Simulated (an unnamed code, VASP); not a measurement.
## TaSeS in VASP and in the unnamed code

File INCAR:

```
ALGO     = Fast           # electronic algorithm
DIPOL    = 0.5 0.5 0.391
EDIFF    = 1E-7           # SCF threshold, eV
ENCUT    = 520            # plane-wave cutoff, eV
GGA      = PE             # functional
IDIPOL   = 3            
ISIF     = 2              # what is computed and relaxed
ISMEAR   = 0              # smearing method
IVDW     = 12             # dispersion correction
LASPH    = T              # aspherical terms in the spheres
LCHARG   = F              # write CHGCAR
LDIPOL   = T            
LREAL    = F              # projectors in reciprocal space
LWAVE    = F              # write WAVECAR
NBANDS   = 32             # bands
NELM     = 100            # most SCF steps
PREC     = Accurate       # precision mode
SIGMA    = 0.1            # smearing width, eV
```

KPOINTS

```
k-points
0
Gamma
  12 12 1
```

The input POSCAR:

```
TaSeS
1.0
    3.4014425588      0.0000000000      0.0000000000
   -1.7007212794      2.9457356654      0.0000000000
    0.0000000000      0.0000000000     23.9034007118
Ta S Se
2 2 2
Direct
    0.0000000000      0.0000000000      0.2595881644
    1.6666666667      1.3333333333      0.5282403296
    0.3333333333      0.6666666667      0.3222010311
    1.3333333333      0.6666666667      0.5908531963
    0.6666666667      0.3333333333      0.1882577318
    1.0000000000      1.0000000000      0.4569098969
```

Input for the unnamed code:

```yaml
crystal:
  lattice:
    - [3.4014425588, 0.0, 0.0]
    - [-1.7007212794, 2.9457356654, 0.0]
    - [0.0, 0.0, 23.9034007118]
  atoms:
    - { symbol: Ta, position: [0.0, 0.0, 0.2595881644] }
    - { symbol: S, position: [0.3333333333, 0.6666666667, 0.3222010311] }
    - { symbol: Se, position: [0.6666666667, 0.3333333333, 0.1882577318] }
    - { symbol: Ta, position: [1.6666666667, 1.3333333333, 0.5282403296] }
    - { symbol: S, position: [1.3333333333, 0.6666666667, 0.5908531963] }
    - { symbol: Se, position: [1.0, 1.0, 0.4569098969] }
basis:
  ecutwfc: 420
kpoints:
  mp_grid: { grid: [12, 12, 1] }
hamiltonian:
  xc: pbe
  dispersion: d3bj
scf:
  occupations: { method: gaussian, width: 0.1 }
output:
  forces: true
  eigenvalues: true
efield:
  axis: 3
  dipole_correction: true
  ramp_width: 0.04
```

Alike in both runs: task single point; functional PBE; dispersion D3(BJ); k mesh 12 × 12 × 1; occupations gaussian, width 0.1 eV; no spin polarisation.

```csv
,VASP,unnamed code
version,VASP 6.6.1,unnamed code
potentials or method,"VASP PAW PBE potentials, release 64 (Ta_pv, S, Se)","scalar-relativistic, plane waves, PAW"
plane-wave cutoff (eV),520,420
valence electrons in the cell,46,70
```

```csv
,VASP,unnamed code,unnamed code less VASP
gap on the k mesh at the Fermi level (eV),none,none,-
rms of the force components (eV/Å),0.043,0.046,+0.0023
```

A gap of «none» marks a metal or a gap that the smearing closes. With one functional, cell and mesh, what is left measures potentials, basis and numerics. The two sets of potentials don't hold the same shells in valence.

Spin-orbit coupling is left out, which matters for the levels of Ta.

How long it took:

|  | VASP | unnamed code |
| --- | --- | --- |
| wall time | not given | 13 s |
| run on | 1 core | 1 thread |
| processor | Intel Xeon Platinum 8488C (Sapphire Rapids) | Arm Neoverse V1 |
| launch command | `mpirun -np 1 vasp_std > vasp.out` | `dft run input.yaml --threads 1 --pin off --max-ram 3072MiB --backend cpu --events-out ev --progress --plain --runs-dir out` |

Each run was timed once on a host shared with other jobs, which can slow it. A time includes anything else that the run computed. The unnamed code was a development build.
